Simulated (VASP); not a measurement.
Consider the following.

```xyz
2
Lattice="2.8790 0.0000 0.0000 0.0000 2.8790 0.0000 0.0000 0.0000 2.8790" Properties=species:S:1:pos:R:3 pbc="T T T"
Ga     1.4395     1.4395     1.4395
Co     0.0000     0.0000     0.0000
```

Level of theory: PBE GGA, VASP's PBE PAW potentials (set 64) (plane waves; VASP 6.6.1). Run with 480 eV cut-off, 12×12×12 Γ-centred mesh, first-order Methfessel-Paxton smearing of 0.10 eV, potentials Ga_d Co.

Each row applies one change to this cell, which was relaxed at other settings and keeps the small stress of the first row; at a fixed cut-off the stress holds a Pulay part, so it need not integrate to ΔE exactly. Stress is in GPa, positive when the cell is compressed.

| change | ΔE (meV/atom) | σxx | σyy | σzz | largest shear component, with its sign (GPa) | largest force (eV/Å) |
|---|---|---|---|---|---|---|
| none | 0.0 | 0.60 | 0.60 | 0.60 | 0.00 | 0.000 |
| atom 1 (Ga) moved by 0.200 Å along y | 62.1 | 4.78 | 1.97 | 4.78 | 0.00 | 1.240 |
| atom 1 (Ga) moved by 0.025 Å along z | 1.0 | 0.67 | 0.67 | 0.63 | 0.00 | 0.156 |
| atom 2 (Co) moved by 0.050 Å along x | 3.9 | 0.70 | 0.87 | 0.87 | 0.00 | 0.311 |
| atom 1 (Ga) moved by 0.200 Å along x | 62.1 | 1.97 | 4.78 | 4.78 | 0.00 | 1.240 |
| atom 1 (Ga) moved by -0.050 Å along z | 3.9 | 0.87 | 0.87 | 0.70 | 0.00 | 0.311 |

Failed runs are left out, and for metals the shear rows, which the mesh's noise covers.

The compound is CoGa in the CsCl type structure. The run is not spin-polarised, so no magnetic state was tried.
